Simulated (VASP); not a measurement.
A convergence study with VASP on NbN (rock salt): one setting is varied, all else stays as given below, so the limit is that of these other settings.

```
CELL_PARAMETERS angstrom
      0.00000     2.19500     2.19500
      2.19500     0.00000     2.19500
      2.19500     2.19500     0.00000
ATOMIC_POSITIONS crystal
  Nb 0.00000 0.00000 0.00000
  N  0.50000 0.50000 0.50000
```

Calculation: PBE GGA, VASP's PBE PAW potentials (set 64) (plane waves; VASP). The tightest run used: 700 eV cut-off, 20×20×20 Monkhorst-Pack mesh, first-order Methfessel-Paxton smearing of 0.10 eV, potentials Nb_sv N.

### Question
The settings run are 1×1×1 mesh; 2×2×2 mesh; 3×3×3 mesh; 4×4×4 mesh; 5×5×5 mesh; 6×6×6 mesh; 7×7×7 mesh; 8×8×8 mesh; 9×9×9 mesh; 10×10×10 mesh; 11×11×11 mesh; 12×12×12 mesh; 13×13×13 mesh; 14×14×14 mesh; 15×15×15 mesh; 16×16×16 mesh; 17×17×17 mesh; 18×18×18 mesh; 19×19×19 mesh; 20×20×20 mesh. From which on does the stress (every component) stay within 0.1 GPa of the tightest run?

### Answer
From 8×8×8 mesh on: it is off by 0.07 there and by no more than 0.1 in any finer run, while 7×7×7 mesh is off by 0.11.
```csv
setting,E (eV/atom),pressure (GPa),irreducible k-points,difference judged (GPa)
1×1×1 mesh,-1.1263,119.90,1,113.79
2×2×2 mesh,-10.4358,3.91,2,2.21
3×3×3 mesh,-9.9926,12.81,4,6.70
4×4×4 mesh,-10.2742,5.94,10,0.17
5×5×5 mesh,-10.2856,5.41,10,0.71
6×6×6 mesh,-10.2776,5.95,28,0.17
7×7×7 mesh,-10.2719,6.00,20,0.11
8×8×8 mesh,-10.2705,6.04,60,0.07
9×9×9 mesh,-10.2663,6.14,35,0.02
10×10×10 mesh,-10.2682,6.07,110,0.05
11×11×11 mesh,-10.2633,6.19,56,0.07
12×12×12 mesh,-10.2680,6.07,182,0.05
13×13×13 mesh,-10.2693,6.04,84,0.07
14×14×14 mesh,-10.2671,6.12,280,0.01
15×15×15 mesh,-10.2685,6.08,120,0.04
16×16×16 mesh,-10.2670,6.12,408,0.00
17×17×17 mesh,-10.2670,6.14,165,0.02
18×18×18 mesh,-10.2673,6.11,570,0.00
19×19×19 mesh,-10.2661,6.13,220,0.01
20×20×20 mesh,-10.2670,6.12,770,0.00
```

VASP warned of too few bands at 3×3×3 mesh; 5×5×5 mesh; 7×7×7 mesh; 9×9×9 mesh; 10×10×10 mesh; 11×11×11 mesh; 12×12×12 mesh; 13×13×13 mesh; 14×14×14 mesh; 15×15×15 mesh; 16×16×16 mesh; 17×17×17 mesh; 18×18×18 mesh; 19×19×19 mesh; 20×20×20 mesh.

The compound is NbN in the rock salt structure, the cubic δ form, which competes with hexagonal ones. The cell was not relaxed at this level.
